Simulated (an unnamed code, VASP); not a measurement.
# ZrTeSe: VASP beside the unnamed code

One calculation is typed for both programs; each brings its own data sets. How far apart do they land? The cell is taken from a series of runs on this material, whose earlier steps may have relaxed, scaled, displaced or heated it; both programs get it as it stands.

Program: the unnamed code. Level of theory: plane waves, with VASP 6.6.1 beside it; PBE. Results are calculated unless marked as measured.

## (1) The starting structure

The cell holds 3 atoms: 1 Zr, 1 Se and 1 Te. Cell: a = 3.772 Å, b = 3.772 Å, c = 30.000 Å, α = 90.0°, β = 90.0°, γ = 120.0°. Vacuum lies along c.

Coordinates:

```xyz
3
Lattice="3.7723 0.0000 0.0000 -1.8862 3.2669 0.0000 0.0000 0.0000 30.0000" Properties=species:S:1:pos:R:3
Zr    0.0000    0.0000   10.0997
Se    0.0000    2.1779   11.6437
Te    1.8862    1.0890    8.1566
```

## (2) VASP: zone-centre phonons, PBE

Second derivatives magnify differences that forces hide, and they need a tight electronic threshold.

Lines of VASP's logs that name or quote its potential files are left out.

The input, INCAR:

```
SYSTEM = ZrTeSe
PREC = Accurate
ENCUT = 500
EDIFF = 1E-08
NELM = 120
ISMEAR = 1
SIGMA = 0.2
LREAL = .FALSE.
ALGO = Normal
GGA = PE
NBANDS = 18
LASPH = .TRUE.
LORBIT = 11
LWAVE = .FALSE.
LCHARG = .FALSE.
ISIF = 2
IBRION = 8
GGA_COMPAT = .FALSE.
NELMDL = -8
KPAR = 2
```

The input, POSCAR:

```
ZrTeSe
1.0
    3.7723131765      0.0000000000      0.0000000000
   -1.8861565882      3.2669190419      0.0000000000
    0.0000000000      0.0000000000     30.0000000000
Zr Se Te
1 1 1
Direct
    0.0000000000      0.0000000000      0.3366579716
    0.3333333333      0.6666666667      0.3881226561
    0.6666666667      0.3333333333      0.2718860391
```

The input, KPOINTS:

```
Automatic mesh
0
Gamma
12 12 1
0 0 0
```

PAW data sets: Zr_sv, Se and Te (PBE family, release 64).

Command:

```bash
mpirun -np 2 vasp_std
```

Numbers of over 12 decimals in the logs are rounded to 6 here.

Output:

```text
[banner, memory and clock lines left out]
running    2 mpi-ranks, on    1 nodes
 distrk:  each k-point on    1 cores,    2 groups
 distr:  one band on    1 cores,    1 groups

 POSCAR found type information on POSCAR ZrSeTe
 POSCAR found :  3 types and       3 ions
 LDA part: xc-table for (Slater+PW92), standard interpolation
 POSCAR, INCAR and KPOINTS ok, starting setup
 FFT: planning ... GRIDC
 FFT: planning ... GRID_SOFT
 FFT: planning ... GRID
 WAVECAR not read
 entering main loop
       N       E                     dE             d eps       ncg     rms          rms(c)
DAV:   1     0.162781519396E+03    0.16278E+03   -0.94175E+03   860   0.923E+02
DAV:   2    -0.501629893405E+00   -0.16328E+03   -0.16032E+03   940   0.205E+02
DAV:   3    -0.186451906213E+02   -0.18144E+02   -0.18091E+02  1214   0.634E+01
DAV:   4    -0.196732629465E+02   -0.10281E+01   -0.10257E+01  1070   0.118E+01
DAV:   5    -0.196993846884E+02   -0.26122E-01   -0.26103E-01  1064   0.220E+00
DAV:   6    -0.196998775776E+02   -0.49289E-03   -0.49283E-03  1028   0.306E-01
DAV:   7    -0.196998903330E+02   -0.12755E-04   -0.12755E-04  1078   0.453E-02
DAV:   8    -0.196998907610E+02   -0.42796E-06   -0.42775E-06  1046   0.715E-03    0.130E+01
DAV:   9    -0.186099500150E+02    0.10899E+01   -0.52713E+00   784   0.115E+01    0.603E+00
DAV:  10    -0.185232618034E+02    0.86688E-01   -0.13751E+00   834   0.488E+00    0.242E+00
DAV:  11    -0.184875450311E+02    0.35717E-01   -0.25805E-01   884   0.244E+00    0.884E-01
DAV:  12    -0.184870980556E+02    0.44698E-03   -0.18736E-02  1008   0.775E-01    0.377E-01
DAV:  13    -0.184852260264E+02    0.18720E-02   -0.60093E-03   968   0.470E-01    0.124E-01
DAV:  14    -0.184847082875E+02    0.51774E-03   -0.80830E-04  1008   0.170E-01    0.664E-02
[...]
DAV:  24    -0.184850980508E+02   -0.79573E-05   -0.32011E-07   830   0.126E-03    0.376E-04
DAV:  25    -0.184850993647E+02   -0.13139E-05   -0.68132E-09   840   0.401E-04    0.268E-04
DAV:  26    -0.184851014290E+02   -0.20643E-05   -0.46656E-08   780   0.500E-04    0.120E-04
DAV:  27    -0.184851017204E+02   -0.29143E-06   -0.10894E-09   816   0.156E-04    0.639E-05
DAV:  28    -0.184851019097E+02   -0.18932E-06   -0.30011E-10   680   0.103E-04    0.343E-05
DAV:  29    -0.184851019426E+02   -0.32896E-07    0.71835E-10   638   0.393E-05    0.213E-05
DAV:  30    -0.184851019563E+02   -0.13639E-07    0.80000E-10   560   0.214E-05    0.763E-06
DAV:  31    -0.184851019618E+02   -0.55095E-08    0.81966E-10   572   0.162E-05
   1 F= -.18485102E+02 E0= -.18485130E+02  d E =0.836285E-04
 Linear response reoptimize wavefunctions to high precision
DAV:   1    -0.184851019630E+02   -0.12451E-08    0.84188E-10   616   0.723E-06
DAV:   2    -0.184851019630E+02    0.34561E-10    0.82873E-10   468   0.239E-06
 Linear response DOF=           6
 Linear response progress:
  Degree of freedom:   1/  6
       N       E                     dE             d eps       ncg     rms          rms(c)
RMM:   1    -0.715339434632E+00   -0.71534E+00    0.32340E+00  2747   0.154E+01
RMM:   2    -0.663032261594E+00    0.52307E-01   -0.25734E-01  4316   0.309E+00    0.206E-01
RMM:   3    -0.665396625945E+00   -0.23644E-02   -0.39806E-02  5007   0.948E-01    0.812E-02
RMM:   4    -0.667877113033E+00   -0.24805E-02   -0.70928E-03  6634   0.318E-01    0.516E-02
RMM:   5    -0.668359767084E+00   -0.48265E-03   -0.90940E-04  6687   0.115E-01    0.218E-02
RMM:   6    -0.668349565780E+00    0.10201E-04   -0.13091E-04  6956   0.532E-02    0.298E-03
RMM:   7    -0.668319341338E+00    0.30224E-04   -0.45162E-05  7107   0.283E-02    0.162E-03
RMM:   8    -0.668314370596E+00    0.49707E-05   -0.20323E-05  7266   0.178E-02    0.894E-04
RMM:   9    -0.668324339172E+00   -0.99686E-05   -0.14461E-05  7290   0.123E-02    0.309E-04
RMM:  10    -0.668326923895E+00   -0.25847E-05   -0.88602E-06  7351   0.871E-03    0.195E-04
RMM:  11    -0.668327980368E+00   -0.10565E-05   -0.63603E-06  7421   0.665E-03    0.230E-04
RMM:  12    -0.668327450688E+00    0.52968E-06   -0.54895E-06  7276   0.528E-03    0.292E-04
[...]
RMM:  19    -0.804595060191E+00    0.18931E-06   -0.11313E-06  1629   0.106E-03    0.370E-05
RMM:  20    -0.804594757544E+00    0.30265E-06   -0.94605E-07  1632   0.952E-04    0.949E-05
RMM:  21    -0.804594517446E+00    0.24010E-06   -0.76884E-07  1645   0.822E-04    0.105E-04
RMM:  22    -0.804594506186E+00    0.11259E-07   -0.10735E-06  1697   0.726E-04    0.550E-05
RMM:  23    -0.804594470990E+00    0.35196E-07   -0.67498E-07  1717   0.652E-04    0.202E-05
RMM:  24    -0.804594446671E+00    0.24319E-07   -0.55256E-07  1754   0.586E-04    0.548E-06
RMM:  25    -0.804594403193E+00    0.43478E-07   -0.50353E-07  1676   0.531E-04    0.861E-06
RMM:  26    -0.804594400158E+00    0.30356E-08   -0.54610E-07  1734   0.480E-04    0.168E-05
RMM:  27    -0.804594426291E+00   -0.26134E-07   -0.47349E-07  1632   0.440E-04    0.417E-05
RMM:  28    -0.804594432934E+00   -0.66424E-08   -0.37232E-07  1698   0.399E-04    0.545E-05
RMM:  29    -0.804594432539E+00    0.39484E-09   -0.38617E-07  1592   0.366E-04    0.616E-05
RMM:  30    -0.804594408302E+00    0.24236E-07   -0.39397E-07  1633   0.337E-04    0.670E-05
RMM:  31    -0.804594400394E+00    0.79085E-08   -0.29682E-07  1605   0.308E-04    0.747E-05
[...]
RMM:  14    -0.802364441969E-01   -0.27678E-07   -0.28382E-07  7076   0.103E-04    0.982E-06
RMM:  15    -0.802364727135E-01   -0.28517E-07    0.10684E-07  7027   0.652E-05    0.792E-06
RMM:  16    -0.802364515640E-01    0.21150E-07   -0.96084E-08  6690   0.449E-05    0.456E-06
RMM:  17    -0.802364632498E-01   -0.11686E-07    0.15887E-08  6930   0.312E-05    0.171E-06
RMM:  18    -0.802364703023E-01   -0.70525E-08   -0.35799E-08  6923   0.230E-05    0.699E-07
 first order change of Fermi-energy   0.20684E-03
 force on displaced ion       2 direction 1 :  -4.196   0.001   0.002
 Linear response progress:
  Degree of freedom:   4/  6
       N       E                     dE             d eps       ncg     rms          rms(c)
RMM:   1    -0.123411911994E+00   -0.12341E+00    0.17928E-03  1691   0.124E+00
RMM:   2    -0.116121295738E+00    0.72906E-02   -0.64240E-03  1315   0.363E-01    0.172E-01
RMM:   3    -0.116132068609E+00   -0.10773E-04   -0.81920E-04  1305   0.138E-01    0.120E-01
RMM:   4    -0.116265967258E+00   -0.13390E-03   -0.25938E-04  1431   0.698E-02    0.368E-02
RMM:   5    -0.116308439042E+00   -0.42472E-04   -0.92201E-05  1474   0.388E-02    0.962E-03
RMM:   6    -0.116295419685E+00    0.13019E-04   -0.27428E-05  1600   0.188E-02    0.549E-03
RMM:   7    -0.116277883478E+00    0.17536E-04   -0.59429E-06  1581   0.105E-02    0.132E-03
RMM:   8    -0.116279247289E+00   -0.13638E-05   -0.25622E-06  1667   0.483E-03    0.689E-04
RMM:   9    -0.116278858410E+00    0.38888E-06    0.32166E-06  1671   0.256E-03    0.256E-04
RMM:  10    -0.116279005497E+00   -0.14709E-06    0.22837E-06  1691   0.135E-03    0.140E-04
RMM:  11    -0.116278271222E+00    0.73427E-06    0.63981E-07  1660   0.780E-04    0.673E-05
RMM:  12    -0.116278059836E+00    0.21139E-06    0.50869E-07  1665   0.433E-04    0.425E-05
RMM:  13    -0.116277831633E+00    0.22820E-06   -0.26270E-08  1549   0.331E-04    0.421E-05
RMM:  14    -0.116277863241E+00   -0.31607E-07    0.56336E-07  1657   0.180E-04    0.122E-05
RMM:  15    -0.116277919063E+00   -0.55822E-07    0.93048E-08  1598   0.119E-04    0.838E-06
RMM:  16    -0.116277914428E+00    0.46342E-08    0.14157E-07  1666   0.720E-05    0.515E-06
RMM:  17    -0.116277954022E+00   -0.39594E-07    0.11354E-08  1599   0.504E-05    0.652E-06
RMM:  18    -0.116277964968E+00   -0.10946E-07    0.12674E-09  1561   0.390E-05    0.342E-06
RMM:  19    -0.116277979248E+00   -0.14280E-07   -0.28826E-09  1612   0.278E-05    0.189E-06
RMM:  20    -0.116277983601E+00   -0.43534E-08    0.13979E-09  1630   0.215E-05    0.132E-06
 first order change of Fermi-energy  -0.95433E+00
 force on displaced ion       2 direction 3 :   0.000   0.000  -8.299
 Linear response progress:
  Degree of freedom:   5/  6
       N       E                     dE             d eps       ncg     rms          rms(c)
RMM:   1    -0.445098819783E-01   -0.44510E-01   -0.10818E-02  6613   0.812E-01
RMM:   2    -0.415553269005E-01    0.29546E-02   -0.55240E-03  5496   0.278E-01    0.640E-02
RMM:   3    -0.416845490399E-01   -0.12922E-03   -0.51051E-04  5672   0.897E-02    0.412E-02
RMM:   4    -0.417761766033E-01   -0.91628E-04   -0.14272E-04  6105   0.388E-02    0.258E-02
RMM:   5    -0.419102032982E-01   -0.13403E-03   -0.39152E-05  5598   0.278E-02    0.368E-03
RMM:   6    -0.419059399897E-01    0.42633E-05   -0.11759E-05  6344   0.107E-02    0.233E-03
RMM:   7    -0.419067305163E-01   -0.79053E-06   -0.31655E-06  6671   0.515E-03    0.834E-04
RMM:   8    -0.419051928907E-01    0.15376E-05    0.22096E-07  6814   0.237E-03    0.398E-04
RMM:   9    -0.419062115069E-01   -0.10186E-05   -0.25855E-06  6820   0.134E-03    0.205E-04
RMM:  10    -0.419064125700E-01   -0.20106E-06    0.16472E-06  7001   0.718E-04    0.143E-04
RMM:  11    -0.419066623161E-01   -0.24975E-06   -0.83755E-07  6801   0.425E-04    0.231E-05
RMM:  12    -0.419066495615E-01    0.12755E-07    0.56513E-07  6977   0.244E-04    0.342E-05
RMM:  13    -0.419066930332E-01   -0.43472E-07   -0.30583E-07  7008   0.147E-04    0.198E-05
RMM:  14    -0.419067126920E-01   -0.19659E-07    0.19792E-07  7150   0.899E-05    0.150E-05
RMM:  15    -0.419067456836E-01   -0.32992E-07   -0.11036E-07  6617   0.591E-05    0.258E-06
RMM:  16    -0.419067494547E-01   -0.37711E-08    0.10796E-07  7041   0.388E-05    0.306E-06
RMM:  17    -0.419067609774E-01   -0.11523E-07   -0.37159E-08  6702   0.277E-05    0.319E-07
RMM:  18    -0.419067633778E-01   -0.24004E-08    0.42761E-08  6666   0.209E-05    0.502E-07
 first order change of Fermi-energy   0.25225E-03
 force on displaced ion       3 direction 1 :  -2.321   0.000  -0.001
 Linear response progress:
  Degree of freedom:   6/  6
       N       E                     dE             d eps       ncg     rms          rms(c)
RMM:   1    -0.844592026464E-01   -0.84459E-01    0.20522E-03  1730   0.868E-01
RMM:   2    -0.800728846144E-01    0.43863E-02   -0.60819E-03  1393   0.307E-01    0.138E-01
RMM:   3    -0.800564013105E-01    0.16483E-04   -0.59729E-04  1388   0.111E-01    0.993E-02
RMM:   4    -0.801097072240E-01   -0.53306E-04   -0.20429E-04  1493   0.525E-02    0.638E-02
RMM:   5    -0.801506634298E-01   -0.40956E-04   -0.62959E-05  1479   0.330E-02    0.271E-02
RMM:   6    -0.801764139605E-01   -0.25751E-04   -0.32062E-05  1441   0.229E-02    0.660E-03
RMM:   7    -0.801765931406E-01   -0.17918E-06   -0.11291E-05  1610   0.116E-02    0.283E-03
RMM:   8    -0.801750463135E-01    0.15468E-05   -0.27245E-07  1654   0.530E-03    0.182E-03
RMM:   9    -0.801756118389E-01   -0.56553E-06   -0.53209E-06  1646   0.275E-03    0.113E-03
RMM:  10    -0.801762578021E-01   -0.64596E-06   -0.98520E-07  1567   0.216E-03    0.604E-04
RMM:  11    -0.801763306867E-01   -0.72885E-07   -0.24406E-06  1654   0.102E-03    0.129E-04
RMM:  12    -0.801766199466E-01   -0.28926E-06   -0.32628E-07  1653   0.560E-04    0.992E-05
RMM:  13    -0.801771998186E-01   -0.57987E-06   -0.60162E-07  1624   0.352E-04    0.525E-05
RMM:  14    -0.801775040485E-01   -0.30423E-06   -0.47173E-07  1625   0.219E-04    0.558E-05
RMM:  15    -0.801778660066E-01   -0.36196E-06   -0.46732E-07  1553   0.178E-04    0.396E-05
RMM:  16    -0.801778989461E-01   -0.32939E-07   -0.47162E-07  1651   0.947E-05    0.257E-05
RMM:  17    -0.801779211832E-01   -0.22237E-07   -0.21464E-07  1684   0.572E-05    0.686E-06
RMM:  18    -0.801779242027E-01   -0.30195E-08   -0.32919E-08  1572   0.476E-05    0.954E-06
 first order change of Fermi-energy  -0.59211E+00
 force on displaced ion       3 direction 3 :  -0.000   0.000  -8.143
 Linear response finished
```

Parts of OUTCAR (step 2):

```text
ion  position               nearest neighbor table
   1  0.000  0.000  0.337-   2 2.67   2 2.67   2 2.67   3 2.92   3 2.92   3 2.92
   2  0.333  0.667  0.388-   1 2.67   1 2.67   1 2.67
   3  0.667  0.333  0.272-   1 2.92   1 2.92   1 2.92

  LATTYP: Found a hexagonal cell.
 ALAT       =     3.7723131765
 C/A-ratio  =     7.9526801186

 Subroutine GETGRP returns: Found  6 space group operations
 (whereof  6 operations were pure point group operations)

The static configuration has the point symmetry C_3v.

 Found     19 irreducible k-points:

   k-points           NKPTS =     19   k-points in BZ     NKDIM =     19   number of bands    NBANDS=     18

   dimension x,y,z NGX =    28 NGY =   28 NGZ =  224
   dimension x,y,z NGXF=    56 NGYF=   56 NGZF=  448

   ENCUT  =  500.0 eV  36.75 Ry    6.06 a.u.   6.88  6.88 54.70*2*pi/ulx,y,z

   NELECT =      24.0000    total number of electrons

 k-points in reciprocal lattice and weights: Automatic mesh
   0.00000000  0.00000000  0.00000000       0.007
   0.08333333 -0.00000000  0.00000000       0.042
   0.16666667  0.00000000  0.00000000       0.042
   0.25000000 -0.00000000  0.00000000       0.042
   0.33333333 -0.00000000  0.00000000       0.042
   0.41666667  0.00000000  0.00000000       0.042
   0.50000000 -0.00000000  0.00000000       0.021
   0.08333333  0.08333333  0.00000000       0.042
   0.16666667  0.08333333  0.00000000       0.083
[...]
0.33333333  0.25000000  0.00000000       0.083
   0.33333333  0.33333333  0.00000000       0.014

 average (electrostatic) potential at core
       1 -86.9979       2 -60.6406       3 -96.4559

  Total        1.4005734      1.4005734      0.0435370      0.0000000      0.0000000     -0.0000000
  in kB        6.0694463      6.0694463      0.1886695      0.0000000      0.0000000     -0.0000000
  external PRESSURE =       4.1091874 kB  Pullay stress =       0.0000000 kB

  energy-cutoff  :      500.00
  volume of cell :      369.72
      direct lattice vectors                 reciprocal lattice vectors
     3.772313176  0.000000000  0.000000000     0.265089337  0.153049400  0.000000000
    -1.886156588  3.266919042  0.000000000     0.000000000  0.306098800  0.000000000
     0.000000000  0.000000000 30.000000000     0.000000000  0.000000000  0.033333333

 POSITION                                       TOTAL-FORCE (eV/Angst)
 -----------------------------------------------------------------------------------
      0.00000      0.00000     10.09974         0.000000     -0.000000     -0.004777
     -0.00000      2.17795     11.64368        -0.000000      0.000000      0.018054
      1.88616      1.08897      8.15658        -0.000000      0.000000     -0.013277
 -----------------------------------------------------------------------------------
    total drift:                                0.000000      0.000000     -0.000061

 Eigenvectors and eigenvalues of the dynamical matrix
 ----------------------------------------------------

   1 f  =    7.566376 THz    47.540940 2PiTHz  252.387125 cm-1    31.292001 meV
             X         Y         Z           dx          dy          dz
      0.000000  0.000000 10.099739     0.000000    0.000000    0.810584
     -0.000000  2.177946 11.643680     0.000000    0.000000   -0.513701
      1.886157  1.088973  8.156581    -0.000000   -0.000000   -0.281186

   2 f  =    4.740699 THz    29.786691 2PiTHz  158.132700 cm-1    19.605947 meV
             X         Y         Z           dx          dy          dz
      0.000000  0.000000 10.099739    -0.000000   -0.000000   -0.191352
     -0.000000  2.177946 11.643680     0.000000    0.000000   -0.686124
      1.886157  1.088973  8.156581    -0.000000   -0.000000    0.701868

   3 f  =    4.453329 THz    27.981090 2PiTHz  148.547060 cm-1    18.417480 meV
             X         Y         Z           dx          dy          dz
      0.000000  0.000000 10.099739    -0.347419   -0.515332    0.000000
     -0.000000  2.177946 11.643680     0.434994    0.645233    0.000000
      1.886157  1.088973  8.156581    -0.050581   -0.075027   -0.000000

   4 f  =    4.453329 THz    27.981090 2PiTHz  148.547060 cm-1    18.417480 meV
             X         Y         Z           dx          dy          dz
      0.000000  0.000000 10.099739    -0.515332    0.347419   -0.000000
     -0.000000  2.177946 11.643680     0.645233   -0.434994   -0.000000
      1.886157  1.088973  8.156581    -0.075027    0.050581   -0.000000

   5 f  =    2.762451 THz    17.356989 2PiTHz   92.145434 cm-1    11.424573 meV
             X         Y         Z           dx          dy          dz
      0.000000  0.000000 10.099739     0.311495    0.462048    0.000000
     -0.000000  2.177946 11.643680     0.200083    0.296788    0.000000
      1.886157  1.088973  8.156581    -0.418824   -0.621251    0.000000

   6 f  =    2.762451 THz    17.356989 2PiTHz   92.145434 cm-1    11.424573 meV
             X         Y         Z           dx          dy          dz
      0.000000  0.000000 10.099739     0.462048   -0.311495   -0.000000
     -0.000000  2.177946 11.643680     0.296788   -0.200083   -0.000000
      1.886157  1.088973  8.156581    -0.621251    0.418824   -0.000000

   7 f/i=    0.001137 THz     0.007145 2PiTHz    0.037929 cm-1     0.004703 meV
             X         Y         Z           dx          dy          dz
      0.000000  0.000000 10.099739     0.000000   -0.000000    0.553478
     -0.000000  2.177946 11.643680     0.000000   -0.000000    0.515117
      1.886157  1.088973  8.156581     0.000000   -0.000000    0.654459

   8 f/i=    0.012860 THz     0.080799 2PiTHz    0.428951 cm-1     0.053183 meV
             X         Y         Z           dx          dy          dz
      0.000000  0.000000 10.099739    -0.375148    0.403086    0.000000
     -0.000000  2.177946 11.643680    -0.351596    0.377781    0.000000
      1.886157  1.088973  8.156581    -0.446979    0.480267    0.000000

   9 f/i=    0.012860 THz     0.080799 2PiTHz    0.428951 cm-1     0.053183 meV
             X         Y         Z           dx          dy          dz
      0.000000  0.000000 10.099739    -0.403086   -0.375148   -0.000000
     -0.000000  2.177946 11.643680    -0.377781   -0.351596   -0.000000
      1.886157  1.088973  8.156581    -0.480267   -0.446979   -0.000000

 ELASTIC MODULI CONTR FROM IONIC RELAXATION (kBar)
 Direction    XX          YY          ZZ          XY          YZ          ZX
 --------------------------------------------------------------------------------
 XX         -93.2524    -52.0976   -132.1198     -0.0000     47.4608      0.0000
 YY         -52.0976    -93.2524   -132.1198     -0.0000    -47.4608     -0.0000
 ZZ        -132.1198   -132.1198   -245.5951     -0.0000      0.0000     -0.0000
 XY          -0.0000     -0.0000     -0.0000    -20.5774     -0.0000     42.9142
 YZ          47.4608    -47.4608      0.0000     -0.0000   -123.9952     -0.0000
 ZX           0.0000     -0.0000     -0.0000     42.9142     -0.0000    -97.1242
 --------------------------------------------------------------------------------
```

(Continued in part 2 of 2.)

[Lines on the potential files, build, host, timing and source positions are cut from VASP's logs without a mark.]

[Logs are printed without paths, hosts, clocks, repeated set-up lines and the standing remarks that a program may print on its own settings, such as how far it seeks lower states.]

[Hosts, paths, dates, database ids (printed as entryN), source tags and the programs' standing remarks are cut or masked in the printed files.]

[VASP runs that did not converge can be left out without a line of their own.]
